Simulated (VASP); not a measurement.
VASP runs on InSe share one base input (PBE GGA, plane waves, VASP's PBE PAW potentials (set 64)) and change the settings named in each case.

### POSCAR
```
InSe
1
    4.2175300000     0.0000000000     0.0000000000
   -2.1087650000     3.6524880000     0.0000000000
    0.0000000000     0.0000000000    19.4062830000
In Se
2 2
Direct
  0.6666670000   0.3333330000   0.4258490000
  0.6666670000   0.3333330000   0.5741510000
  0.3333330000   0.6666670000   0.3607080000
  0.3333330000   0.6666670000   0.6392920000
```

File KPOINTS:
```
kpoints
0
Gamma
5 5 1
```

**INCAR**
```
SYSTEM = InSe
PREC = Accurate
ENCUT = 300
EDIFF = 1E-6
NELM = 100
ALGO = Normal
LREAL = .FALSE.
LASPH = .TRUE.
ISMEAR = -1
SIGMA = 0.136
GGA = PE
LMAXMIX = 4
LWAVE = .FALSE.
LCHARG = .FALSE.
ISIF = 2
```

POTCAR, in this order: In_d Se (PBE.64 set). Program: vasp_std.

```csv
change,E(σ→0) (eV/atom),largest force (eV/Å),−TS (eV)
base run,-3.5296,0.327,-0.0063
"GGA removed, POTCAR In_d Se (LDA.64 set)",-4.0329,0.736,-0.0090
"GGA_COMPAT = .FALSE., LNONCOLLINEAR = .TRUE., LSORBIT = .TRUE., MAGMOM = 0.0 0.0 0.0 0.0 0.0 0.0 0.0 0.0 0.0 0.0 0.0 0.0, program vasp_ncl",-3.5570,0.327,[?]
KPOINTS 7×7×1 Γ-centred mesh,-3.5330,0.325,-0.0046
```

**Question.** Some entries are withheld; supply them.

**Answer.** 
- GGA_COMPAT = .FALSE., LNONCOLLINEAR = .TRUE., LSORBIT = .TRUE., MAGMOM = 0.0 0.0 0.0 0.0 0.0 0.0 0.0 0.0 0.0 0.0 0.0 0.0, program vasp_ncl, −TS (eV): -0.0065

−TS comes from the smearing and isn't converged at the 5×5×1 mesh: 7×7×1 moves it from -0.0063 to -0.0046 eV, far more than spin-orbit coupling does. Compare its values only at one mesh and smearing width. Energies of different potentials or functionals have different zeros.  The cell holds a wide vacuum, so values per volume refer to the whole cell. Unless said otherwise, spin-orbit coupling is left out, though it shifts the bands of the heavy elements here.

Left out are runs that ran out of time, are held back, or changed the cell or the kind of run, fixed moments of cells without a moment, rows past the twelfth, gaps on odd meshes, pressures of charged cells and columns that move by less than the noise.

The cell is a sheet or thin cut with vacuum, built from a generated structure.
